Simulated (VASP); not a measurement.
# NaPt2 (P6/mmm) in VASP: notebook, part 2 of 2

VASP 6.6.1. The steps go on from the part before.

## 3. Single point, r2SCAN

This run uses another cell than the first one, of 21.58 Å³/atom.

File POSCAR:

```
NaPt2
1.0
    4.2566271189      0.0000000000      0.0000000000
   -2.1283135594      3.6863472194      0.0000000000
    0.0000000000      0.0000000000      4.1253008139
Na Pt
1 2
Direct
    0.0000000000      0.0000000000      0.0000000000
    0.3333333333      0.6666666667      0.5000000000
    0.6666666667      0.3333333333      0.5000000000
```

File INCAR.step1:

```
PREC = Accurate ; ENCUT = 520
ISMEAR = 0 ; SIGMA = 0.1
LREAL = False ; LASPH = True
NELM = 60 ; NBANDS = 20
GGA = PE ; ALGO = Normal
EDIFF = 1E-4 ; LWAVE = True
LCHARG = False
```

File INCAR.step2:

```
PREC = Accurate ; ENCUT = 520
EDIFF = 1E-6 ; ISMEAR = 0
SIGMA = 0.1 ; LREAL = False
LASPH = True ; NELM = 60
ALGO = Normal ; ISIF = 2
LWAVE = False ; LCHARG = False
METAGGA = R2SCAN ; LMIXTAU = True
NBANDS = 20 ; ISTART = 1
```

File KPOINTS:

```
Automatic mesh
0
Gamma
  6 6 4
```

Potentials or basis: VASP PAW PBE potentials, release 64 (Na_pv, Pt).

Command:

```sh
$ cat potpaw_PBE.64/Na_pv/POTCAR potpaw_PBE.64/Pt/POTCAR > POTCAR
$ cp INCAR.step1 INCAR
$ mpirun -np 1 vasp_std > vasp.out
$ cp INCAR.step2 INCAR
$ mpirun -np 1 vasp_std > vasp.out
```

OUTCAR:

```text
PREC = Accurate
   ENCUT = 520
   EDIFF = 1E-6
   ISMEAR = 0
   LREAL = False
   LASPH = True
   NELM = 60
   ISIF = 2
   METAGGA = R2SCAN
   ISTART = 1

 ion  position               nearest neighbor table
   1  0.000  0.000  0.000-
   2  0.333  0.667  0.500-   3 2.46   3 2.46   3 2.46
   3  0.667  0.333  0.500-   2 2.46   2 2.46   2 2.46

  LATTYP: Found a hexagonal cell.
 ALAT       =     4.2566271189
 C/A-ratio  =     0.9691478015

  Lattice vectors:

 A1 = (   4.2566271189,   0.0000000000,   0.0000000000)
 A2 = (  -2.1283135594,   3.6863472194,   0.0000000000)
 A3 = (   0.0000000000,   0.0000000000,   4.1253008139)

Analysis of symmetry for initial positions (statically):
=====================================================================
 Subroutine PRICEL returns:
 Original cell was already a primitive cell.

 Routine SETGRP: Setting up the symmetry group for a
 hexagonal supercell.

 Subroutine GETGRP returns: Found 24 space group operations
 (whereof 24 operations were pure point group operations)
 out of a pool of 24 trial point group operations.

The static configuration has the point symmetry D_6h.

Analysis of symmetry for dynamics (positions and initial velocities):
=====================================================================
 Subroutine PRICEL returns:
 Original cell was already a primitive cell.

 Routine SETGRP: Setting up the symmetry group for a
 hexagonal supercell.

 Subroutine GETGRP returns: Found 24 space group operations
 (whereof 24 operations were pure point group operations)
 out of a pool of 24 trial point group operations.

The dynamic configuration has the point symmetry D_6h.

 Subroutine INISYM returns: Found 24 space group operations
[... 107 lines left out ...]
   NUPDOWN=      -1.0000    fix difference up-down
   EMIN   =  10.00;   EMAX   =-10.00  energy-range for DOS
   EFERMI =   0.00;   METHOD = LEGACY
   ISMEAR =     0;   SIGMA  =   0.10  broadening in eV -4-tet -1-fermi 0-gaus
   EFERMI_NEDOS =   21; number of points for ismear=-14 and -15
   IALGO  =     38    algorithm
   IMIX   =      4    mixing-type and parameters
     AMIX     =   0.40;   BMIX     =  1.00
     AMIX_MAG =   1.60;   BMIX_MAG =  1.00
  volume/ion in A,a.u.               =      21.58       145.61
  Fermi-wavevector in a.u.,A,eV,Ry     =   1.223180  2.311474 20.356609  1.496169
  Thomas-Fermi vector in A             =   2.358300
   LORBIT       =      0    0 simple, 1 ext, 2 COOP (PROOUT), +10 PAW based schemes
   METAGGA = R2SCAN    functional components
   LHFCALC =     F    Hartree Fock is set to
   AEXX    =    0.0000 exact exchange contribution
   IVDW    =     0    specifies the selected vdW correction
   LEPSILON=     F    determine dielectric tensor
   LRPA    =     F    only Hartree local field effects (RPA)
 non-spin polarized calculation
 Gauss-broadening in eV      SIGMA  =   0.10
  energy-cutoff  :      520.00
  volume of cell :       64.73
 maximum number of plane-waves:      1758
 NGX is ok and might be reduce to    32
   NGX = 15   NGY = 15   NGZ = 15

 number of electron      27.0000006 magnetization

 Free energy of the ion-electron system (eV)
  ---------------------------------------------------
  ext. energy  EPLUGINS =         0.00000000
  ---------------------------------------------------
  free energy    TOTEN  =      -106.18620830 eV

  energy without entropy =     -106.15117437  energy(sigma->0) =     -106.16869133

 E-fermi :   3.7170     XC(G=0): -10.7273

 val. band max:        3.7009708705   @ k =   0.3333   0.1667   0.5000
 cond. band min:       3.7313072845   @ k =   0.3333   0.1667   0.2500
 fundamental gap:      0.0303364139
 Fermi energy:         3.7170413020

 k-point     1 :       0.0000    0.0000    0.0000
  band No.  band energies     occupation
      1     -19.9278      2.00000
      2     -19.9275      2.00000
      3     -19.9216      2.00000
      4      -3.0151      2.00000
      5       0.2454      2.00000
      6       0.5508      2.00000
[... 472 lines left out ...]
     19      11.3226      0.00000
     20      18.8592      0.00000

------------------------ aborting loop because EDIFF is reached ----------------------------------------

  FORCE on cell =-STRESS in cart. coord.  units (eV):
  Direction    XX          YY          ZZ          XY          YZ          ZX
  --------------------------------------------------------------------------------------
  -------------------------------------------------------------------------------------
  Total        0.0166075      0.0166075     -0.0580726      0.0000000     -0.0000000      0.0000000
  in kB        0.4110520      0.4110520     -1.4373569      0.0000000     -0.0000000      0.0000000
  external PRESSURE =      -0.2050843 kB  Pullay stress =       0.0000000 kB

 VOLUME and BASIS-vectors are now :
 -----------------------------------------------------------------------------
  energy-cutoff  :      520.00
  volume of cell :       64.73
      direct lattice vectors                 reciprocal lattice vectors
     4.256627119  0.000000000  0.000000000     0.234927790  0.135635623  0.000000000
    -2.128313559  3.686347219  0.000000000     0.000000000  0.271271245  0.000000000
     0.000000000  0.000000000  4.125300814     0.000000000  0.000000000  0.242406565

 POSITION                                       TOTAL-FORCE (eV/Angst)
 -----------------------------------------------------------------------------------
      0.00000      0.00000      0.00000         0.000000      0.000000      0.000000
     -0.00000      2.45756      2.06265        -0.000000      0.000000      0.000000
      2.12831      1.22878      2.06265         0.000000      0.000000      0.000000
 -----------------------------------------------------------------------------------
    total drift:                               -0.000000      0.000000      0.000000

  FREE ENERGIE OF THE ION-ELECTRON SYSTEM (eV)
  ---------------------------------------------------
  free  energy   TOTEN  =      -106.1862082976 eV

  energy  without entropy=     -106.1511743714  energy(sigma->0) =     -106.16869133
```

OUTCAR.step1:

```text
PREC = Accurate
   ENCUT = 520
   ISMEAR = 0
   LREAL = False
   LASPH = True
[... 703 lines left out ...]
      0.00000      0.00000      0.00000         0.000000      0.000000      0.000000
     -0.00000      2.45756      2.06265        -0.000000      0.000000      0.000000
      2.12831      1.22878      2.06265         0.000000      0.000000      0.000000
 -----------------------------------------------------------------------------------
    total drift:                               -0.000000      0.000000      0.000000

  FREE ENERGIE OF THE ION-ELECTRON SYSTEM (eV)
  ---------------------------------------------------
  free  energy   TOTEN  =       -13.0457905715 eV

  energy  without entropy=      -13.0108925547  energy(sigma->0) =      -13.02834156
```

OSZICAR.step1:

```text
N       E                     dE             d eps       ncg     rms          rms(c)
DAV:   1     0.192249612464E+03    0.19225E+03   -0.13236E+04   864   0.137E+03
DAV:   2    -0.314733853223E+01   -0.19540E+03   -0.18401E+03   924   0.338E+02
DAV:   3    -0.136480672863E+02   -0.10501E+02   -0.10134E+02   940   0.767E+01
DAV:   4    -0.138546480301E+02   -0.20658E+00   -0.20620E+00   976   0.104E+01
DAV:   5    -0.138599216347E+02   -0.52736E-02   -0.52733E-02  1016   0.174E+00    0.108E+01
DAV:   6    -0.131285213373E+02    0.73140E+00   -0.36455E+00   908   0.106E+01    0.609E+00
DAV:   7    -0.130658054705E+02    0.62716E-01   -0.91220E-02   940   0.207E+00    0.325E+00
DAV:   8    -0.130466577428E+02    0.19148E-01   -0.17486E-02  1088   0.101E+00    0.661E-01
DAV:   9    -0.130457837411E+02    0.87400E-03   -0.16698E-03   968   0.270E-01    0.821E-02
DAV:  10    -0.130457905715E+02   -0.68303E-05   -0.55885E-05   660   0.616E-02
   1 F= -.13045791E+02 E0= -.13028342E+02  d E =-.348980E-01
```

Run time: 2.4 min. Hardware: 1 thread of Oxide Virtual Turin-like, shared host; peak memory 0.16 GiB.

What came out:

* Free energy: -106.1862 eV
* Pressure: 0.0 GPa
* Band gap on the k mesh: zero (an odd number of electrons rules out a gap without spin polarisation)

Stress tensor (GPa, compression positive):
```
 0.04  0.00  0.00
 0.00  0.04  0.00
 0.00  0.00 -0.14
```

Levels at points of the mesh, in eV from the Fermi level:
```tsv
k point	band 12	band 13	band 14	band 15	band 16	band 17
(0.00, 0.00, 0.00)	-0.83	-0.59	-0.59	4.50	7.62	7.62
(0.50, 0.00, 0.00)	-1.36	-0.04	0.02	1.53	3.90	7.99
(0.00, 0.00, 0.50)	-0.70	-0.70	-0.47	-0.27	9.63	9.63
(0.50, 0.00, 0.50)	-0.37	-0.11	0.04	1.71	3.14	4.91
```

Caveat: the k points lie up to 0.38 Å⁻¹ apart, too coarse for converged energies and pressures of a metal; the PAW data sets were made with another functional, which shifts forces and pressure a little; spin-orbit coupling is left out, which moves the levels of the heavy elements.

## 4. Relaxation of cell and atoms, r2SCAN

File POSCAR:

```
NaPt2
1.0
    3.7861011784      0.0000000000      0.0000000000
   -1.8930505892      3.2788598018      0.0000000000
    0.0000000000      0.0000000000      4.0879829999
Na Pt
1 2
Direct
    0.0000000000      0.0000000000      0.0000000000
    0.3333333333      0.6666666667      0.5000000000
    0.6666666667      0.3333333333      0.5000000000
```

File INCAR.step1:

```
SYSTEM = NaPt2
ALGO = Normal
EDIFF = 1E-4
ENCUT = 600
GGA = PE
ISMEAR = 0
LASPH = .True.
LCHARG = .False.
LREAL = .False.
LWAVE = .True.
NELM = 60
PREC = Accurate
SIGMA = 0.1
```

File INCAR.step2:

```
SYSTEM = NaPt2
ALGO = Normal
EDIFF = 1E-6
EDIFFG = -0.04
ENCUT = 600
IBRION = 2
ISIF = 3
ISMEAR = 0
ISTART = 1
LASPH = .True.
LCHARG = .False.
LMIXTAU = .True.
LREAL = .False.
LWAVE = .False.
METAGGA = R2SCAN
NELM = 60
NSW = 90
PREC = Accurate
SIGMA = 0.1
```

File KPOINTS:

```
k-points
0
Gamma
  6 6 4
  0 0 0
```

Potentials or basis: VASP PAW PBE potentials, release 64 (Na_pv, Pt).

Command:

```sh
$ cat potpaw_PBE.64/Na_pv/POTCAR potpaw_PBE.64/Pt/POTCAR > POTCAR
$ cp INCAR.step1 INCAR
$ mpirun -np 1 vasp_std > vasp.out
$ cp INCAR.step2 INCAR
$ mpirun -np 1 vasp_std > vasp.out
```

OUTCAR:

```text
SYSTEM = NaPt2
   EDIFF = 1E-6
   EDIFFG = -0.04
   ENCUT = 600
   IBRION = 2
   ISIF = 3
   ISMEAR = 0
   ISTART = 1
   LASPH = .True.
   LREAL = .False.
   METAGGA = R2SCAN
   NELM = 60
   NSW = 90
   PREC = Accurate

 ion  position               nearest neighbor table
   1  0.000  0.000  0.000-   2 2.99   3 2.99   2 2.99   3 2.99   3 2.99   3 2.99   2 2.99   2 2.99
                             3 2.99   3 2.99   2 2.99   2 2.99
   2  0.333  0.667  0.500-   3 2.19   3 2.19   3 2.19   1 2.99   1 2.99   1 2.99   1 2.99   1 2.99
                             1 2.99
   3  0.667  0.333  0.500-   2 2.19   2 2.19   2 2.19   1 2.99   1 2.99   1 2.99   1 2.99   1 2.99
                             1 2.99

  LATTYP: Found a hexagonal cell.
 ALAT       =     3.7861011784
 C/A-ratio  =     1.0797342193

  Lattice vectors:

 A1 = (   3.7861011784,   0.0000000000,   0.0000000000)
 A2 = (  -1.8930505892,   3.2788598018,   0.0000000000)
 A3 = (   0.0000000000,   0.0000000000,   4.0879829999)

Analysis of symmetry for initial positions (statically):
=====================================================================
 Subroutine PRICEL returns:
 Original cell was already a primitive cell.

 Routine SETGRP: Setting up the symmetry group for a
[... 148 lines left out ...]
   LRPA    =     F    only Hartree local field effects (RPA)
 conjugate gradient relaxation of ions
 non-spin polarized calculation
 Gauss-broadening in eV      SIGMA  =   0.10
  energy-cutoff  :      600.00
  volume of cell :       50.75
 maximum number of plane-waves:      1720
   NGX = 15   NGY = 15   NGZ = 17

--------------------------------------- Ionic step        1  -------------------------------------------

 number of electron      27.0000002 magnetization

 Free energy of the ion-electron system (eV)
  ---------------------------------------------------
  ext. energy  EPLUGINS =         0.00000000
  ---------------------------------------------------
  free energy    TOTEN  =      -103.38721709 eV

  energy without entropy =     -103.36409155  energy(sigma->0) =     -103.37565432

------------------------ aborting loop because EDIFF is reached ----------------------------------------

  FORCE on cell =-STRESS in cart. coord.  units (eV):
  Direction    XX          YY          ZZ          XY          YZ          ZX
  --------------------------------------------------------------------------------------
  -------------------------------------------------------------------------------------
  Total       27.3417071     27.3417071      3.1444439      0.0000000      0.0000000      0.0000000
  in kB      863.2012579    863.2012579     99.2728052      0.0000000      0.0000000      0.0000000
  external PRESSURE =     608.5584403 kB  Pullay stress =       0.0000000 kB
[... 1100 lines left out ...]
--------------------------------------- Ionic step        8  -------------------------------------------

 number of electron      27.0000005 magnetization

 Free energy of the ion-electron system (eV)
  ---------------------------------------------------
  ext. energy  EPLUGINS =         0.00000000
  ---------------------------------------------------
  free energy    TOTEN  =      -106.18060126 eV

  energy without entropy =     -106.14535177  energy(sigma->0) =     -106.16297651

 E-fermi :   3.7105     XC(G=0): -10.7138

 val. band max:        3.6954149395   @ k =   0.3333   0.1667   0.5000
 cond. band min:       3.7246495766   @ k =   0.3333   0.1667   0.2500
 fundamental gap:      0.0292346370
 Fermi energy:         3.7105193058
[... 448 lines left out ...]
  FREE ENERGIE OF THE ION-ELECTRON SYSTEM (eV)
  ---------------------------------------------------
  free  energy   TOTEN  =      -106.1806012558 eV

  energy  without entropy=     -106.1453517713  energy(sigma->0) =     -106.16297651

 reached required accuracy - stopping structural energy minimisation
```

OUTCAR.step1:

```text
SYSTEM = NaPt2
   EDIFF = 1E-4
   ENCUT = 600
   GGA = PE
   ISMEAR = 0
[... 643 lines left out ...]
      0.00000      0.00000      0.00000         0.000000     -0.000000      0.000000
     -0.00000      2.18591      2.04399        -0.000000      0.000000      0.000000
      1.89305      1.09295      2.04399         0.000000     -0.000000      0.000000
 -----------------------------------------------------------------------------------
    total drift:                                0.000000     -0.000000      0.000000

  FREE ENERGIE OF THE ION-ELECTRON SYSTEM (eV)
  ---------------------------------------------------
  free  energy   TOTEN  =        -9.9585383328 eV

  energy  without entropy=       -9.9380223971  energy(sigma->0) =       -9.94828036
```

Run time: 12 min. Hardware: 1 thread of Oxide Virtual Turin-like, shared host; peak memory 0.18 GiB.

What came out:

```
Free energy                           : -106.1806 eV
Relaxed volume                        : 21.62 Å³/atom
Relaxed cell                          : a = 4.253 Å, b = 4.253 Å, c = 4.140 Å, α = 90.00°, β = 90.00°, γ = 120.00°
Space group after relaxing (to 0.1 Å) : P6/mmm (No. 191)
Energy gained by relaxing             : 931.1 meV/atom
Ionic steps                           : 8
Pressure after relaxing               : 0.1 GPa
Band gap on the k mesh                : zero (an odd number of electrons rules out a gap without spin polarisation)
```

Step by step:
| step | energy change (eV) | largest force (eV/Å) | pressure (GPa) | volume (Å³) |
| --- | --- | --- | --- | --- |
| 1 | 0.0000 | 0.0000 | 60.86 | 50.75 |
| 2 | 1.4820 | 0.0000 | -12.30 | 110.50 |
| 3 | -2.6753 | 0.0000 | -6.31 | 69.21 |
| 4 | -2.7696 | 0.0000 | -3.09 | 66.80 |
| 5 | -2.7931 | 0.0000 | 0.17 | 64.86 |
| 6 | -2.7930 | 0.0000 | -0.40 | 65.17 |
| 7 | -2.7933 | 0.0000 | 0.24 | 64.72 |
| 8 | -2.7934 | 0.0000 | 0.05 | 64.85 |

Final structure:
```xyz
3
Lattice="4.2529 0.0000 0.0000 -2.1264 3.6831 0.0000 0.0000 0.0000 4.1401" Properties=species:S:1:pos:R:3 pbc="T T T"
Na    0.0000    0.0000    0.0000
Pt    0.0000    2.4554    2.0701
Pt    2.1264    1.2277    2.0701
```

Caveat: the k points lie up to 0.38 Å⁻¹ apart in the final cell, too coarse for converged energies and pressures of a metal; the volume moved by over 15 % at a fixed basis, so the end points are rough; the PAW data sets were made with another functional, which shifts forces and pressure a little; spin-orbit coupling is left out, which moves the levels of the heavy elements.

## 5. Single point, r2SCAN

This run uses another cell than the first one, of 21.58 Å³/atom.

File POSCAR:

```
NaPt2
1.0
    4.2566271189      0.0000000000      0.0000000000
   -2.1283135594      3.6863472194      0.0000000000
    0.0000000000      0.0000000000      4.1253008139
Na Pt
1 2
Direct
    0.0000000000      0.0000000000      0.0000000000
    0.3333333333      0.6666666667      0.5000000000
    0.6666666667      0.3333333333      0.5000000000
```

File INCAR.step1:

```
PREC     = Accurate       # precision mode
ENCUT    = 520            # plane-wave cutoff, eV
ISMEAR   = 0              # smearing method
SIGMA    = 0.1            # smearing width, eV
LREAL    = False          # projectors in reciprocal space
LASPH    = True           # aspherical terms in the spheres
NELM     = 80             # most SCF steps
NBANDS   = 20             # bands
GGA      = PE             # functional
ALGO     = Normal         # electronic algorithm
EDIFF    = 1E-4           # SCF threshold, eV
LWAVE    = True           # write WAVECAR
LCHARG   = False          # write CHGCAR
```

File INCAR.step2:

```
PREC     = Accurate       # precision mode
ENCUT    = 520            # plane-wave cutoff, eV
EDIFF    = 1E-6           # SCF threshold, eV
ISMEAR   = 0              # smearing method
SIGMA    = 0.1            # smearing width, eV
LREAL    = False          # projectors in reciprocal space
LASPH    = True           # aspherical terms in the spheres
NELM     = 80             # most SCF steps
ALGO     = Normal         # electronic algorithm
ISIF     = 2              # what is computed and relaxed
LWAVE    = False          # write WAVECAR
LCHARG   = False          # write CHGCAR
METAGGA  = R2SCAN         # meta-GGA
LMIXTAU  = True         
NBANDS   = 20             # bands
ISTART   = 1
```

File KPOINTS:

```
Automatic mesh
0
Gamma
  12 12 12
```

Command:

```sh
$ cat potpaw_PBE.64/Na_pv/POTCAR potpaw_PBE.64/Pt/POTCAR > POTCAR
$ cp INCAR.step1 INCAR
$ mpirun -np 1 vasp_std > vasp.out
$ cp INCAR.step2 INCAR
$ mpirun -np 1 vasp_std > vasp.out
```

It took 6.5 min on 1 thread of Oxide Virtual Turin-like, shared host; peak memory 0.26 GiB.

Results (log left out):

```yaml
Free_energy: -106.1870 eV
Pressure: -0.1 GPa
Band_gap_on_the_k_mesh: zero (an odd number of electrons rules out a gap without spin polarisation)
```

Levels at points of the mesh, in eV from the Fermi level:
```tsv
k point	band 12	band 13	band 14	band 15	band 16	band 17
(0.00, 0.00, 0.00)	-0.83	-0.57	-0.57	4.52	7.64	7.64
(0.50, 0.00, 0.00)	-1.34	-0.03	0.05	1.56	3.93	8.01
(0.00, 0.00, 0.50)	-0.68	-0.68	-0.44	-0.26	9.66	9.66
(0.50, 0.00, 0.50)	-0.36	-0.10	0.06	1.73	3.16	4.94
```

Caveat: the PAW data sets were made with another functional, which shifts forces and pressure a little; spin-orbit coupling is left out, which moves the levels of the heavy elements.

## 6. Overview

| task | cell | k mesh | cutoff (eV) | gap on the mesh (eV) | pressure (GPa) |
| --- | --- | --- | --- | --- | --- |
| single point | a = 3.786, b = 3.786, c = 4.088 Å, angles 90.0, 90.0, 120.0°, 3 atoms | 6 × 6 × 4 | 520 | none | 61.0 |
| single point | a = 4.257, b = 4.257, c = 4.125 Å, angles 90.0, 90.0, 120.0°, 3 atoms | 6 × 6 × 4 | 520 | none | 0.0 |
| relaxation of cell and atoms | relaxed from a = 3.786, b = 3.786, c = 4.088 Å, angles 90.0, 90.0, 120.0°, 3 atoms | 6 × 6 × 4 | 600 | none | 0.1 |
| single point | a = 4.257, b = 4.257, c = 4.125 Å, angles 90.0, 90.0, 120.0°, 3 atoms | 12 × 12 × 12 | 520 | none | -0.1 |

Alike in all rows: level r2SCAN; potentials or basis VASP PAW PBE potentials, release 64 (Na_pv, Pt); no spin polarisation; smearing gaussian 0.1 eV.

Caveats: some runs use coarse meshes; the PAW data sets were made with another functional, which shifts forces and pressure a little; spin-orbit coupling is left out, which moves the levels of the heavy elements; the volume moved by over 15 % at a fixed basis, so the end points are rough (at least some runs).

Absolute energies hang on the potentials; compare differences alone.

The gap in the log of VASP goes by the Fermi energy; the results here count the filled bands.